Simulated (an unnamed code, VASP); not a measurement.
# Two plane-wave programs on Nb2CCl2

```
CELL_PARAMETERS angstrom
3.29211 0.00000 0.00000
-1.64606 2.85105 0.00000
0.00000 0.00000 35.88908
ATOMIC_POSITIONS crystal
Nb 0.33333 0.66667 0.50385
Nb 0.66667 0.33333 0.44352
C 0.00000 0.00000 0.47368
Cl 0.66667 0.33333 0.55395
Cl 0.33333 0.66667 0.39341
```

The cell was built by a generator and needn't be a form met in nature.

Alike in both runs: functional PBE; dispersion D3(BJ); k mesh 12 × 12 × 1; occupations gaussian, width 0.1 eV; no spin polarisation.

The unnamed code relaxed the structure, and its values are those at the end. VASP's run is a single point on that final structure, the one shown.

```csv
,VASP,unnamed code
version,VASP 6.6.1,unnamed code
potentials or method,"VASP PAW PBE potentials, release 64 (Nb_sv, C, Cl)","scalar-relativistic, plane waves, PAW"
plane-wave cutoff (eV),520,420
valence electrons in the cell,44,44
```

|  | VASP | unnamed code | unnamed code less VASP |
| --- | --- | --- | --- |
| gap on the k mesh at the Fermi level (eV) | none | none | - |
| rms of the force components (eV/Å) | 0.008 | 0.000 | -0.0080 |
| work function, face that differs most (eV) | 3.88 | 4.09 | +0.215 |

A gap of «none» marks a metal or a gap that the smearing closes. With one functional, cell and mesh, what is left measures potentials, basis and numerics.

Time and hardware:

- unnamed code: 64 s of wall time on 1 thread of an Arm Neoverse V1, started by `dft run input.yaml --threads 1 --pin off --max-ram 3072MiB --backend cpu --events-out ev --progress --plain --runs-dir out`.

Each run was timed once on a shared host, so it is rough. The unnamed code's time covers its whole relaxation, of 4 steps. The unnamed code was a development build.
